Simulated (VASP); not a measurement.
# MnAgO2 (R-3m) in VASP: single point with PBEsol

Aim: the single point of MnAgO2 with PBEsol.

Program: VASP 6.6.1. These are calculated values, not measurements. Logs are shortened: lines on timing, memory, paths and dates and some standing lists are left out, and cuts for length are marked.

## (1) Starting point

It takes space group R-3m (No. 166, trigonal). The conventional cell has a = 3.080 Å, b = 3.080 Å, c = 18.555 Å, α = 90.00°, β = 90.00°, γ = 120.00°. Ag (site symmetry -3m) has 2 O at 2.09 Å as nearest neighbours. Mn (site symmetry -3m) has 6 O at 2.04 Å as nearest neighbours. Around O (site symmetry 3m) lie 3 Mn at 2.04 Å and 1 Ag at 2.09 Å.

The cell was built by a generator and needn't be a form met in nature.

## (2) Single point, PBEsol

Contents of INCAR:

```
  ALGO = Normal
  EDIFF = 1E-7
  ENCUT = 520
  GGA = PS
  ISIF = 2
  ISMEAR = -1
  LASPH = True
  LCHARG = True
  LELF = True
  LREAL = False
  LVHAR = True
  LWAVE = False
  NBANDS = 26
  NELM = 80
  PREC = Accurate
  SIGMA = 0.1
```

Contents of KPOINTS:

```
k-points
0
Gamma
  7 7 7
```

Contents of POSCAR:

```
MnAgO2
1.0
    1.5402329110      0.8892370100      6.1849363800
   -1.5402329110      0.8892370100      6.1849363800
    0.0000000000     -1.7785246460      6.1849291010
Ag Mn O
1 1 2
Direct
    0.0000000000      0.0000000000      0.0000000000
    0.5000000000      0.5000000000      0.5000000000
    0.1127083420      0.1127083420      0.1127083420
    0.8872916580      0.8872916580      0.8872916580
```

Potentials or basis: VASP PAW PBE potentials, release 64 (Ag, Mn_pv, O).

On the command line:

```
$ cat potpaw_PBE.64/Ag/POTCAR potpaw_PBE.64/Mn_pv/POTCAR potpaw_PBE.64/O/POTCAR > POTCAR
$ mpirun -np 1 vasp_std > vasp.out
```

OUTCAR:

```text
EDIFF = 1E-7
   ENCUT = 520
   GGA = PS
   ISIF = 2
   ISMEAR = -1
   LASPH = True
   LREAL = False
   NELM = 80
   PREC = Accurate

 ion  position               nearest neighbor table
   1  0.000  0.000  0.000-   3 2.09   4 2.09
   2  0.500  0.500  0.500-   3 2.04   4 2.04   3 2.04   3 2.04   4 2.04   4 2.04
   3  0.113  0.113  0.113-   2 2.04   2 2.04   2 2.04   1 2.09
   4  0.887  0.887  0.887-   2 2.04   2 2.04   2 2.04   1 2.09

  LATTYP: Found a trigonal (rhomboedric) cell.
 ALAT       =     6.4355650805
 COS(alpha) =     0.8854409456

  Lattice vectors:

 A1 = (   1.5402329110,   0.8892370100,   6.1849363800)
 A2 = (  -1.5402329110,   0.8892370100,   6.1849363800)
 A3 = (   0.0000000000,  -1.7785246460,   6.1849291010)

Analysis of symmetry for initial positions (statically):
=====================================================================
 Subroutine PRICEL returns:
 Original cell was already a primitive cell.

 Routine SETGRP: Setting up the symmetry group for a
 trigonal (rhombohedral) supercell.

 Subroutine GETGRP returns: Found 12 space group operations
 (whereof 12 operations were pure point group operations)
 out of a pool of 12 trial point group operations.

The static configuration has the point symmetry D_3d.

Analysis of symmetry for dynamics (positions and initial velocities):
=====================================================================
 Subroutine PRICEL returns:
 Original cell was already a primitive cell.

 Routine SETGRP: Setting up the symmetry group for a
 trigonal (rhombohedral) supercell.

 Subroutine GETGRP returns: Found 12 space group operations
 (whereof 12 operations were pure point group operations)
 out of a pool of 12 trial point group operations.

The dynamic configuration has the point symmetry D_3d.

 Subroutine INISYM returns: Found 12 space group operations
 (whereof 12 operations are pure point group operations),
 and found     1 'primitive' translations

----------------------------------------------------------------------------------------

                                     Primitive cell

  volume of cell :      50.8275

  direct lattice vectors                    reciprocal lattice vectors
     1.540232911  0.889237010  6.184936380     0.324626228  0.187422893  0.053894916
    -1.540232911  0.889237010  6.184936380    -0.324626228  0.187422893  0.053894916
     0.000000000 -1.778524646  6.184929101     0.000000000 -0.374846227  0.053893382

  length of vectors
     6.435565080  6.435565080  6.435565080     0.378700661  0.378700661  0.378700661

  position of ions in fractional coordinates (direct lattice)
     0.000000000  0.000000000  0.000000000
     0.500000000  0.500000000  0.500000000
     0.112708342  0.112708342  0.112708342
     0.887291658  0.887291658  0.887291658

  ion indices of the primitive-cell ions
   primitive index   ion index
                 1           1
                 2           2
                 3           3
                 4           4

----------------------------------------------------------------------------------------

 KPOINTS: k-points

Automatic generation of k-mesh.
 Grid dimensions read from file:
 generate k-points for:    7    7    7

 Generating k-lattice:

  Cartesian coordinates                     Fractional coordinates (reciprocal lattice)
     0.046375175  0.026774699  0.007699274     0.142857143 -0.000000000  0.000000000
    -0.046375175  0.026774699  0.007699274    -0.000000000  0.142857143  0.000000000
     0.000000000 -0.053549461  0.007699055    -0.000000000 -0.000000000  0.142857143

  Length of vectors
     0.054100094  0.054100094  0.054100094

  Shift w.r.t. Gamma in fractional coordinates (k-lattice)
     0.000000000  0.000000000  0.000000000

 Subroutine IBZKPT returns following result:
 ===========================================

 Found     44 irreducible k-points:

 Following reciprocal coordinates:
            Coordinates               Weight
  0.000000  0.000000  0.000000      1.000000
  0.142857  0.000000 -0.000000      6.000000
  0.285714  0.000000 -0.000000      6.000000
  0.428571  0.000000  0.000000      6.000000
  0.142857  0.142857 -0.000000      6.000000
  0.285714  0.142857 -0.000000     12.000000
[... 16 lines left out ...]
  0.285714  0.285714  0.142857      6.000000
  0.428571  0.285714  0.142857     12.000000
 [... further k-points ...]
   k-points           NKPTS =     44   k-points in BZ     NKDIM =     44   number of bands    NBANDS=     26
   number of dos      NEDOS =    301   number of ions     NIONS =      4
   total plane-waves  NPLWV = 110592
   dimension x,y,z NGX =    48 NGY =   48 NGZ =   48
   dimension x,y,z NGXF=    96 NGYF=   96 NGZF=   96
   ions per type =               1   1   2
   NGX,Y,Z   is equivalent  to a cutoff of  12.40, 12.40, 12.40 a.u.
   NGXF,Y,Z  is equivalent  to a cutoff of  24.80, 24.80, 24.80 a.u.
 SYSTEM =  unknown system
   PREC   = accura    normal or accurate (medium, high low for compatibility)
   ISTART =      0    job   : 0-new  1-cont  2-samecut
   ICHARG =      2    charge: 1-file 2-atom 10-const
   ISPIN  =      1    spin polarized calculation?
   LNONCOLLINEAR =      F non collinear calculations
   LSORBIT =      F    spin-orbit coupling
   LASPH  =      T    aspherical Exc in radial PAW
   ENCUT  =  520.0 eV  38.22 Ry    6.18 a.u.  11.97 11.97 11.97*2*pi/ulx,y,z
   NELM   =     80;   NELMIN=  2; NELMDL= -5     # of ELM steps
   EDIFF  = 0.1E-06   stopping-criterion for ELM
   LREAL  =      F    real-space projection
   EDIFFG = 0.1E-05   stopping-criterion for IOM
   NSW    =      0    number of steps for IOM
   IBRION =     -1    ionic relax: 0-MD 1-quasi-New 2-CG
   NFREE  =      0    steps in history (QN), initial steepest desc. (CG)
   ISIF   =      2    stress and relaxation
   ISYM   =      2    0-nonsym 1-usesym 2-fastsym
   POTIM  = 0.5000    time-step for ionic-motion
   TEBEG  =    0.0;   TEEND  =   0.0 temperature during run
   PSTRESS=    0.0 pullay stress
   NELECT =      36.0000    total number of electrons
   NUPDOWN=      -1.0000    fix difference up-down
   EMIN   =  10.00;   EMAX   =-10.00  energy-range for DOS
   EFERMI =   0.00;   METHOD = LEGACY
   ISMEAR =    -1;   SIGMA  =   0.10  broadening in eV -4-tet -1-fermi 0-gaus
   EFERMI_NEDOS =   21; number of points for ismear=-14 and -15
   IALGO  =     38    algorithm
   IMIX   =      4    mixing-type and parameters
     AMIX     =   0.40;   BMIX     =  1.00
     AMIX_MAG =   1.60;   BMIX_MAG =  1.00
  volume/ion in A,a.u.               =      12.71        85.75
  Fermi-wavevector in a.u.,A,eV,Ry     =   1.459294  2.757666 28.974142  2.129539
  Thomas-Fermi vector in A             =   2.575878
   LORBIT       =      0    0 simple, 1 ext, 2 COOP (PROOUT), +10 PAW based schemes
   GGA     = PS    functional components
   LHFCALC =     F    Hartree Fock is set to
   AEXX    =    0.0000 exact exchange contribution
   IVDW    =     0    specifies the selected vdW correction
   LEPSILON=     F    determine dielectric tensor
   LRPA    =     F    only Hartree local field effects (RPA)
 non-spin polarized calculation
  energy-cutoff  :      520.00
  volume of cell :       50.83
 maximum number of plane-waves:      1388
   NGX = 23   NGY = 23   NGZ = 23

 number of electron      35.9999988 magnetization

 Free energy of the ion-electron system (eV)
  ---------------------------------------------------
  ext. energy  EPLUGINS =         0.00000000
  ---------------------------------------------------
  free energy    TOTEN  =       -26.62573705 eV

  energy without entropy =      -26.38115322  energy(sigma->0) =      -26.50344514

 E-fermi :   5.5380     XC(G=0): -11.5848

 val. band max:        5.5170962968   @ k =  -0.1429   0.2857   0.1429
 cond. band min:       5.5394740558   @ k =  -0.2857   0.4286   0.1429
 fundamental gap:      0.0223777590
 Fermi energy:         5.5379780766

 k-point     1 :       0.0000    0.0000    0.0000
  band No.  band energies     occupation
      1     -42.7350      2.00000
      2     -42.7350      2.00000
      3     -42.5785      2.00000
      4     -14.1156      2.00000
      5     -12.7422      2.00000
      6      -2.0461      2.00000
[... 18 lines left out ...]
     25      16.5374      0.00000
     26      21.1255      0.00000

 k-point     2 :       0.1429    0.0000   -0.0000
  band No.  band energies     occupation
      1     -42.7490      2.00000
      2     -42.7382      2.00000
      3     -42.5762      2.00000
      4     -13.9550      2.00000
      5     -12.7530      2.00000
      6      -1.8606      2.00000
[... 18 lines left out ...]
     25      17.2189      0.00000
     26      19.0987      0.00000

 k-point     3 :       0.2857    0.0000   -0.0000
  band No.  band energies     occupation
      1     -42.7805      2.00000
      2     -42.7455      2.00000
      3     -42.5710      2.00000
      4     -13.5615      2.00000
      5     -12.7934      2.00000
      6      -1.4568      2.00000
[... 18 lines left out ...]
     25      15.6961      0.00000
     26      17.7448      0.00000

 k-point     4 :       0.4286    0.0000    0.0000
  band No.  band energies     occupation
      1     -42.8057      2.00000
      2     -42.7513      2.00000
      3     -42.5668      2.00000
      4     -13.1632      2.00000
      5     -12.8879      2.00000
      6      -1.1859      2.00000
[... 18 lines left out ...]
     25      16.2395      0.00000
     26      16.5672      0.00000

 k-point     5 :       0.1429    0.1429   -0.0000
  band No.  band energies     occupation
      1     -42.7490      2.00000
      2     -42.7382      2.00000
      3     -42.5762      2.00000
      4     -13.9490      2.00000
      5     -12.7618      2.00000
      6      -1.8238      2.00000
[... 18 lines left out ...]
     25      17.1878      0.00000
     26      18.9959      0.00000

 k-point     6 :       0.2857    0.1429   -0.0000
  band No.  band energies     occupation
      1     -42.7698      2.00000
      2     -42.7455      2.00000
      3     -42.5724      2.00000
      4     -13.6671      2.00000
      5     -12.7921      2.00000
      6      -1.5183      2.00000
[... 427 lines left out ...]
 k-point    21 :      -0.2857    0.1429    0.1429
  band No.  band energies     occupation
      1     -42.8057      2.00000
      2     -42.7513      2.00000
      3     -42.5668      2.00000
      4     -13.1894      2.00000
      5     -12.8594      2.00000
      6      -1.3681      2.00000
[... 18 lines left out ...]
     25      16.2285      0.00000
     26      16.5078      0.00000

 k-point    22 :      -0.1429    0.1429    0.1429
  band No.  band energies     occupation
      1     -42.7805      2.00000
      2     -42.7455      2.00000
      3     -42.5710      2.00000
      4     -13.5719      2.00000
      5     -12.7802      2.00000
      6      -1.5302      2.00000
[... 18 lines left out ...]
     25      15.6707      0.00000
     26      17.6391      0.00000

 k-point    23 :       0.2857    0.2857    0.1429
  band No.  band energies     occupation
      1     -42.7490      2.00000
      2     -42.7382      2.00000
      3     -42.5762      2.00000
      4     -13.9099      2.00000
      5     -12.8181      2.00000
      6      -1.5486      2.00000
[... 18 lines left out ...]
     25      16.9493      0.00000
     26      18.8946      0.00000

 k-point    24 :       0.4286    0.2857    0.1429
  band No.  band energies     occupation
      1     -42.7698      2.00000
      2     -42.7455      2.00000
      3     -42.5724      2.00000
      4     -13.6207      2.00000
      5     -12.8529      2.00000
      6      -1.2774      2.00000
[... 18 lines left out ...]
     25      16.9166      0.00000
     26      17.2933      0.00000

 [... further k-points ...]
[... 5 lines left out ...]
  --------------------------------------------------------------------------------------
  -------------------------------------------------------------------------------------
  Total       -7.5725859     -7.5725859     -3.4542351     -0.0000000     -0.0000112      0.0000000
  in kB     -238.7021350   -238.7021347   -108.8839813     -0.0000000     -0.0003542      0.0000000
  external PRESSURE =    -195.4294170 kB  Pullay stress =       0.0000000 kB

 VOLUME and BASIS-vectors are now :
 -----------------------------------------------------------------------------
  energy-cutoff  :      520.00
  volume of cell :       50.83
      direct lattice vectors                 reciprocal lattice vectors
     1.540232911  0.889237010  6.184936380     0.324626228  0.187422893  0.053894916
    -1.540232911  0.889237010  6.184936380    -0.324626228  0.187422893  0.053894916
     0.000000000 -1.778524646  6.184929101     0.000000000 -0.374846227  0.053893382

 POSITION                                       TOTAL-FORCE (eV/Angst)
 -----------------------------------------------------------------------------------
      0.00000      0.00000      0.00000         0.000000      0.000000     -0.000000
      0.00000     -0.00003      9.27740         0.000000      0.000000     -0.000000
      0.00000     -0.00001      2.09128         0.000000     -0.000003      1.114151
      0.00000     -0.00004     16.46352         0.000000      0.000003     -1.114151
 -----------------------------------------------------------------------------------
    total drift:                               -0.000000     -0.000000     -0.000000

  FREE ENERGIE OF THE ION-ELECTRON SYSTEM (eV)
  ---------------------------------------------------
  free  energy   TOTEN  =       -26.6257370535 eV

  energy  without entropy=      -26.3811532245  energy(sigma->0) =      -26.50344514
```

It took 1.7 min on 1 thread of Intel Xeon Platinum 8559C (Emerald Rapids), shared host; peak memory 0.35 GiB.

Results:

- Free energy: -26.6257 eV
- Pressure: -19.5 GPa
- Largest force: 1.114 eV/Å
- Band gap on the k mesh: none (metal or under the smearing width)

Forces in eV/Å, atoms in the order of the input:
```
Ag   0.000  0.000  0.000
Mn   0.000  0.000  0.000
O    0.000  0.000  1.114
O    0.000  0.000 -1.114
```

Caveat: so large a pressure means that the cell lies far from this level's equilibrium, or that cutoff or potentials fall short; the potentials were made for another functional, which shifts forces and pressure; the run has no spin polarisation; semilocal functionals often make such compounds metallic where correlation or magnetic order opens a gap, which also shifts bond lengths. With open d or f shells a metallic result of PBEsol can be an artefact of self-interaction; +U or a hybrid may open a gap.
